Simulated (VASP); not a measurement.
All values below come from PBEsol GGA, VASP's PBE PAW potentials (set 64) (plane waves; VASP).

Input for VASP

KPOINTS:
```
k-points along high-symmetry lines
15
Line-mode
Reciprocal
  0.000000   0.000000   0.000000 ! GAMMA
  0.500000  -0.500000   0.500000 ! H

  0.500000  -0.500000   0.500000 ! H
  0.000000  -0.000000   0.500000 ! N

  0.000000  -0.000000   0.500000 ! N
  0.000000   0.000000   0.000000 ! GAMMA

  0.000000   0.000000   0.000000 ! GAMMA
  0.250000   0.250000   0.250000 ! P

  0.250000   0.250000   0.250000 ! P
  0.500000  -0.500000   0.500000 ! H

  0.250000   0.250000   0.250000 ! P
  0.000000  -0.000000   0.500000 ! N
```

POSCAR:
```
Nb
1
   -1.6350201135     1.6350201135     1.6350201135
    1.6350201135    -1.6350201135     1.6350201135
    1.6350201135     1.6350201135    -1.6350201135
Nb
1
Direct
  0.0000000000   0.0000000000   0.0000000000
```

INCAR:
```
! general
SYSTEM =Nb
PREC   =Accurate
ENCUT  =520   ! plane-wave cut-off (eV)
LREAL  =.False.   ! projection in real space or not
LASPH  =.True.
ICHARG =11

! electronic loop
EDIFF  =1E-7
NELM   =100   ! most electronic steps
ALGO   =Normal   ! blocked Davidson
LMAXMIX=4   ! l cut-off of mixed one-centre charges

! smearing
ISMEAR =0   ! Gaussian
SIGMA  =0.05

! functional
GGA    =PS   ! PBEsol

! output
LWAVE  =.False.
LCHARG =.False.
LORBIT =11
```

POTCAR, in this order: Nb_sv (PBE.64 set). Program: vasp_std. Read from the step before: CHGCAR.

The resulting files:

**OSZICAR**
```
       N       E                     dE             d eps       ncg     rms          rms(c)
DAV:   1     0.115881499885E+03    0.11588E+03   -0.76541E+03  1824   0.131E+03
DAV:   2    -0.635738921761E+01   -0.12224E+03   -0.11806E+03  1910   0.446E+02
DAV:   3    -0.115237538643E+02   -0.51664E+01   -0.48643E+01  2692   0.780E+01
DAV:   4    -0.118050536920E+02   -0.28130E+00   -0.27601E+00  2564   0.161E+01
DAV:   5    -0.118163974458E+02   -0.11344E-01   -0.11327E-01  2652   0.243E+00
DAV:   6    -0.118166177965E+02   -0.22035E-03   -0.22026E-03  2564   0.309E-01
DAV:   7    -0.118166200992E+02   -0.23028E-05   -0.23019E-05  2612   0.325E-02
DAV:   8    -0.118166201547E+02   -0.55490E-07   -0.56399E-07  2372   0.427E-03
   1 F= -.11816620E+02 E0= -.11813662E+02  d E =-.591586E-02
```

OUTCAR:
```
 val. band max:       11.8208336421   @ k =   0.0000   0.0000   0.0000

 cond. band min:      11.8557576270   @ k =   0.1429   0.1429   0.3571



 k-point     1 :       0.0000    0.0000    0.0000
  band No.  band energies     occupation
      1     -42.7685      2.00000
      2     -18.0163      2.00000
      3     -18.0163      2.00000
      4     -18.0163      2.00000
      5       5.4380      2.00000
      6      11.8208      1.17463
      7      11.8208      1.17463
      8      11.8208      1.17463
      9      14.8313      0.00000
     10      14.8313      0.00000

 k-point     2 :       0.0357   -0.0357    0.0357
  band No.  band energies     occupation
      1     -42.7616      2.00000
      2     -18.0452      2.00000
      3     -18.0287      2.00000
      4     -18.0287      2.00000
      5       5.5486      2.00000
      6      11.8079      1.44239
      7      11.8079      1.44239
      8      11.8700      0.24254
      9      14.6575      0.00000
     10      14.8889      0.00000

 k-point     3 :       0.0714   -0.0714    0.0714
  band No.  band energies     occupation
      1     -42.7417      2.00000
      2     -18.1275      2.00000
      3     -18.0651      2.00000
      4     -18.0651      2.00000
      5       5.8707      2.00000
      6      11.7796      1.83430
      7      11.7796      1.83429
      8      12.0166      0.00000
      9      14.1789      0.00000
     10      15.0558      0.00000

 k-point     4 :       0.1071   -0.1071    0.1071
  band No.  band energies     occupation
      1     -42.7099      2.00000
      2     -18.2514      2.00000
      3     -18.1242      2.00000
      4     -18.1242      2.00000
      5       6.3761      2.00000
      6      11.7632      1.93582
      7      11.7632      1.93581
      8      12.2582      0.00000
      9      13.4915      0.00000
     10      15.3128      0.00000

 k-point     5 :       0.1429   -0.1429    0.1429
  band No.  band energies     occupation
...
```

The density is held fixed in this step, so its total energy and stress have no physical meaning. The Fermi level and occupations come from the k-points on the path alone, not from a full mesh, so they aren't those of the crystal. Nb is a metal, and the printed band edges don't mark a gap.

The compound is Nb in the bcc structure. It was relaxed first.
